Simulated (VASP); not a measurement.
# PW (CsCl type) (Pm-3m) in VASP: single point with PBE

Aim: the single point of PW (CsCl type) with PBE.

Everything below comes from runs of VASP 6.6.1. Logs are shortened: lines on timing, memory, paths and dates and some standing lists are left out, and cuts for length are marked.

## (1) The cell of the first run

The structure is cubic, space group Pm-3m (No. 221). The conventional cell has a = 2.694 Å, b = 2.694 Å, c = 2.694 Å, α = 90.00°, β = 90.00°, γ = 90.00°. Within 3.1 Å of W (site symmetry m-3m) lie 8 P at 2.33 Å and 6 W at 2.69 Å. Within 3.1 Å of P (site symmetry m-3m) lie 8 W at 2.33 Å and 6 P at 2.69 Å.

## (2) Single point, PBE

File INCAR:

```
SYSTEM = PW
PREC     = Accurate       ! precision mode
ENCUT    = 500            ! plane-wave cutoff, eV
EDIFF    = 1E-6           ! SCF threshold, eV
ISMEAR   = -1             ! smearing method
SIGMA    = 0.08           ! smearing width, eV
LREAL    = .FALSE.        ! projectors in reciprocal space
LASPH    = .TRUE.         ! aspherical terms in the spheres
NELM     = 120            ! most SCF steps
ALGO     = Normal         ! electronic algorithm
ISIF     = 2              ! what is computed and relaxed
LWAVE    = .FALSE.        ! write WAVECAR
LCHARG   = .TRUE.         ! write CHGCAR
GGA      = PE             ! functional
LELF     = .TRUE.         ! ELF
LVHAR    = .TRUE.       
NBANDS   = 16             ! bands
GGA_COMPAT= .FALSE.
```

File KPOINTS:

```
Automatic mesh
0
G
  15 15 15
  0 0 0
```

File POSCAR:

```
PW
1.0
    2.6936873311      0.0000000000      0.0000000000
    0.0000000000      2.6936873311      0.0000000000
    0.0000000000      0.0000000000      2.6936873311
W P
1 1
Direct
    0.0000000000      0.0000000000      0.0000000000
    0.5000000000      0.5000000000      0.5000000000
```

Potentials or basis: VASP PAW PBE potentials, release 64 (W_sv, P).

Run with:

```sh
$ cat potpaw_PBE.64/W_sv/POTCAR potpaw_PBE.64/P/POTCAR > POTCAR
$ mpirun -np 1 vasp_std > vasp.out
```

OUTCAR:

```text
SYSTEM = PW
   PREC = Accurate
   ENCUT = 500
   EDIFF = 1E-6
   ISMEAR = -1
   LREAL = .FALSE.
   LASPH = .TRUE.
   NELM = 120
   ISIF = 2
   GGA = PE

 ion  position               nearest neighbor table
   1  0.000  0.000  0.000-   2 2.33   2 2.33   2 2.33   2 2.33   2 2.33   2 2.33   2 2.33   2 2.33

   2  0.500  0.500  0.500-   1 2.33   1 2.33   1 2.33   1 2.33   1 2.33   1 2.33   1 2.33   1 2.33

  LATTYP: Found a simple cubic cell.
 ALAT       =     2.6936873311

  Lattice vectors:

 A1 = (   2.6936873311,   0.0000000000,   0.0000000000)
 A2 = (   0.0000000000,   2.6936873311,   0.0000000000)
 A3 = (   0.0000000000,   0.0000000000,   2.6936873311)

Analysis of symmetry for initial positions (statically):
=====================================================================
 Subroutine PRICEL returns:
 Original cell was already a primitive cell.

 Routine SETGRP: Setting up the symmetry group for a
 simple cubic supercell.

 Subroutine GETGRP returns: Found 48 space group operations
 (whereof 48 operations were pure point group operations)
 out of a pool of 48 trial point group operations.

The static configuration has the point symmetry O_h .

Analysis of symmetry for dynamics (positions and initial velocities):
=====================================================================
 Subroutine PRICEL returns:
 Original cell was already a primitive cell.

 Routine SETGRP: Setting up the symmetry group for a
 simple cubic supercell.

 Subroutine GETGRP returns: Found 48 space group operations
 (whereof 48 operations were pure point group operations)
 out of a pool of 48 trial point group operations.

The dynamic configuration has the point symmetry O_h .

 Subroutine INISYM returns: Found 48 space group operations
 (whereof 48 operations are pure point group operations),
 and found     1 'primitive' translations

----------------------------------------------------------------------------------------

                                     Primitive cell

  volume of cell :      19.5453

  direct lattice vectors                    reciprocal lattice vectors
     2.693687331  0.000000000  0.000000000     0.371238335  0.000000000  0.000000000
     0.000000000  2.693687331  0.000000000     0.000000000  0.371238335  0.000000000
     0.000000000  0.000000000  2.693687331     0.000000000  0.000000000  0.371238335

  length of vectors
     2.693687331  2.693687331  2.693687331     0.371238335  0.371238335  0.371238335

  position of ions in fractional coordinates (direct lattice)
     0.000000000  0.000000000  0.000000000
     0.500000000  0.500000000  0.500000000

  ion indices of the primitive-cell ions
   primitive index   ion index
                 1           1
                 2           2

----------------------------------------------------------------------------------------

 KPOINTS: Automatic mesh

Automatic generation of k-mesh.
 Grid dimensions read from file:
 generate k-points for:   15   15   15

 Generating k-lattice:

  Cartesian coordinates                     Fractional coordinates (reciprocal lattice)
     0.024749222  0.000000000  0.000000000     0.066666667  0.000000000  0.000000000
     0.000000000  0.024749222  0.000000000     0.000000000  0.066666667  0.000000000
     0.000000000  0.000000000  0.024749222     0.000000000  0.000000000  0.066666667

  Length of vectors
     0.024749222  0.024749222  0.024749222

  Shift w.r.t. Gamma in fractional coordinates (k-lattice)
     0.000000000  0.000000000  0.000000000

 Subroutine IBZKPT returns following result:
 ===========================================

 Found    120 irreducible k-points:

 Following reciprocal coordinates:
            Coordinates               Weight
  0.000000  0.000000  0.000000      1.000000
  0.066667  0.000000  0.000000      6.000000
  0.133333  0.000000  0.000000      6.000000
  0.200000  0.000000  0.000000      6.000000
  0.266667  0.000000  0.000000      6.000000
  0.333333  0.000000  0.000000      6.000000
[... 16 lines left out ...]
  0.266667  0.200000  0.000000     24.000000
  0.333333  0.200000  0.000000     24.000000
 [... further k-points ...]
   k-points           NKPTS =    120   k-points in BZ     NKDIM =    120   number of bands    NBANDS=     16
   number of dos      NEDOS =    301   number of ions     NIONS =      2
   total plane-waves  NPLWV =   8000
   dimension x,y,z NGX =    20 NGY =   20 NGZ =   20
   dimension x,y,z NGXF=    40 NGYF=   40 NGZF=   40
   ions per type =               1   1
   NGX,Y,Z   is equivalent  to a cutoff of  12.34, 12.34, 12.34 a.u.
   NGXF,Y,Z  is equivalent  to a cutoff of  24.69, 24.69, 24.69 a.u.
 SYSTEM =  PW
   PREC   = accura    normal or accurate (medium, high low for compatibility)
   ISTART =      0    job   : 0-new  1-cont  2-samecut
   ICHARG =      2    charge: 1-file 2-atom 10-const
   ISPIN  =      1    spin polarized calculation?
   LNONCOLLINEAR =      F non collinear calculations
   LSORBIT =      F    spin-orbit coupling
   LASPH  =      T    aspherical Exc in radial PAW
   ENCUT  =  500.0 eV  36.75 Ry    6.06 a.u.   4.91  4.91  4.91*2*pi/ulx,y,z
   NELM   =    120;   NELMIN=  2; NELMDL= -5     # of ELM steps
   EDIFF  = 0.1E-05   stopping-criterion for ELM
   LREAL  =      F    real-space projection
   EDIFFG = 0.1E-04   stopping-criterion for IOM
   NSW    =      0    number of steps for IOM
   IBRION =     -1    ionic relax: 0-MD 1-quasi-New 2-CG
   NFREE  =      0    steps in history (QN), initial steepest desc. (CG)
   ISIF   =      2    stress and relaxation
   ISYM   =      2    0-nonsym 1-usesym 2-fastsym
   POTIM  = 0.5000    time-step for ionic-motion
   TEBEG  =    0.0;   TEEND  =   0.0 temperature during run
   PSTRESS=    0.0 pullay stress
   NELECT =      19.0000    total number of electrons
   NUPDOWN=      -1.0000    fix difference up-down
   EMIN   =  10.00;   EMAX   =-10.00  energy-range for DOS
   EFERMI =   0.00;   METHOD = LEGACY
   ISMEAR =    -1;   SIGMA  =   0.08  broadening in eV -4-tet -1-fermi 0-gaus
   EFERMI_NEDOS =   21; number of points for ismear=-14 and -15
   IALGO  =     38    algorithm
   IMIX   =      4    mixing-type and parameters
     AMIX     =   0.40;   BMIX     =  1.00
     AMIX_MAG =   1.60;   BMIX_MAG =  1.00
  volume/ion in A,a.u.               =       9.77        65.95
  Fermi-wavevector in a.u.,A,eV,Ry     =   1.621731  3.064627 35.783483  2.630012
  Thomas-Fermi vector in A             =   2.715459
   LORBIT       =      0    0 simple, 1 ext, 2 COOP (PROOUT), +10 PAW based schemes
   GGA     = PE    functional components
   LHFCALC =     F    Hartree Fock is set to
   AEXX    =    0.0000 exact exchange contribution
   IVDW    =     0    specifies the selected vdW correction
   LEPSILON=     F    determine dielectric tensor
   LRPA    =     F    only Hartree local field effects (RPA)
 non-spin polarized calculation
  energy-cutoff  :      500.00
  volume of cell :       19.55
 maximum number of plane-waves:       509
 NGX is ok and might be reduce to    20
   NGX =  9   NGY =  9   NGZ =  9

 number of electron      18.9999994 magnetization

 Free energy of the ion-electron system (eV)
  ---------------------------------------------------
  ext. energy  EPLUGINS =         0.00000000
  ---------------------------------------------------
  free energy    TOTEN  =       -15.25487723 eV

  energy without entropy =      -15.23821823  energy(sigma->0) =      -15.24654773

 E-fermi :  17.7380     XC(G=0): -14.9928

 val. band max:       17.7225292363   @ k =   0.2667   0.2000   0.0667
 cond. band min:      17.7415210915   @ k =   0.3333   0.3333   0.3333
 fundamental gap:      0.0189918552
 Fermi energy:        17.7379606291

 k-point     1 :       0.0000    0.0000    0.0000
  band No.  band energies     occupation
      1     -55.5637      2.00000
      2     -19.6839      2.00000
      3     -19.6839      2.00000
      4     -19.6839      2.00000
      5      -0.0988      2.00000
      6      11.1063      2.00000
[... 8 lines left out ...]
     15      29.5180      0.00000
     16      29.8725      0.00000

 k-point     2 :       0.0667    0.0000    0.0000
  band No.  band energies     occupation
      1     -55.5598      2.00000
      2     -19.7485      2.00000
      3     -19.6781      2.00000
      4     -19.6781      2.00000
      5       0.0352      2.00000
      6      11.1232      2.00000
[... 8 lines left out ...]
     15      29.6471      0.00000
     16      30.2972      0.00000

 k-point     3 :       0.1333    0.0000    0.0000
  band No.  band energies     occupation
      1     -55.5492      2.00000
      2     -19.9279      2.00000
      3     -19.6617      2.00000
      4     -19.6617      2.00000
      5       0.4243      2.00000
      6      11.0752      2.00000
[... 8 lines left out ...]
     15      29.7733      0.00000
     16      31.6584      0.00000

 k-point     4 :       0.2000    0.0000    0.0000
  band No.  band energies     occupation
      1     -55.5335      2.00000
      2     -20.1837      2.00000
      3     -19.6375      2.00000
      4     -19.6375      2.00000
      5       1.0366      2.00000
      6      10.7265      2.00000
[... 8 lines left out ...]
     15      29.9012      0.00000
     16      33.6000      0.00000
[... 324 lines left out ...]
 k-point    22 :       0.2000    0.2000    0.0000
  band No.  band energies     occupation
      1     -55.5037      2.00000
      2     -20.1575      2.00000
      3     -20.0833      2.00000
      4     -19.5918      2.00000
      5       2.0075      2.00000
      6      10.7349      2.00000
[... 8 lines left out ...]
     15      30.4676      0.00000
     16      31.9051      0.00000

 k-point    23 :       0.2667    0.2000    0.0000
  band No.  band energies     occupation
      1     -55.4858      2.00000
      2     -20.3989      2.00000
      3     -20.0777      2.00000
      4     -19.5642      2.00000
      5       2.6592      2.00000
      6       9.9627      2.00000
[... 8 lines left out ...]
     15      30.7118      0.00000
     16      31.1529      0.00000

 k-point    24 :       0.3333    0.2000    0.0000
  band No.  band energies     occupation
      1     -55.4687      2.00000
      2     -20.6488      2.00000
      3     -20.0437      2.00000
      4     -19.5377      2.00000
      5       3.3900      2.00000
      6       9.0070      2.00000
[... 8 lines left out ...]
     15      29.4909      0.00000
     16      31.1004      0.00000

 [... further k-points ...]

------------------------ aborting loop because EDIFF is reached ----------------------------------------

  FORCE on cell =-STRESS in cart. coord.  units (eV):
  Direction    XX          YY          ZZ          XY          YZ          ZX
  --------------------------------------------------------------------------------------
  -------------------------------------------------------------------------------------
  Total       22.1593243     22.1593243     22.1593243     -0.0000000     -0.0000000      0.0000000
  in kB     1816.4587672   1816.4587672   1816.4587672     -0.0000000     -0.0000000      0.0000000
  external PRESSURE =    1816.4587672 kB  Pullay stress =       0.0000000 kB

 VOLUME and BASIS-vectors are now :
 -----------------------------------------------------------------------------
  energy-cutoff  :      500.00
  volume of cell :       19.55
      direct lattice vectors                 reciprocal lattice vectors
     2.693687331  0.000000000  0.000000000     0.371238335  0.000000000  0.000000000
     0.000000000  2.693687331  0.000000000     0.000000000  0.371238335  0.000000000
     0.000000000  0.000000000  2.693687331     0.000000000  0.000000000  0.371238335

 POSITION                                       TOTAL-FORCE (eV/Angst)
 -----------------------------------------------------------------------------------
      0.00000      0.00000      0.00000         0.000000      0.000000      0.000000
      1.34684      1.34684      1.34684         0.000000      0.000000      0.000000
 -----------------------------------------------------------------------------------
    total drift:                                0.000000      0.000000      0.000000

  FREE ENERGIE OF THE ION-ELECTRON SYSTEM (eV)
  ---------------------------------------------------
  free  energy   TOTEN  =       -15.2548772332 eV

  energy  without entropy=      -15.2382182259  energy(sigma->0) =      -15.24654773
```

Run time: 13 s. Hardware: 1 thread of Intel Xeon (Emerald Rapids), shared host; peak memory 0.15 GiB.

Results:

* Free energy: -15.2549 eV
* Pressure: 181.6 GPa
* Band gap on the k mesh: zero (an odd number of electrons rules out a gap without spin polarisation)

Caveat: the cell stands under pressure; spin-orbit coupling is left out, which moves the levels of the heavy elements; an odd number of electrons without spin polarisation forces a metal; a magnetic or distorted state may lie lower.
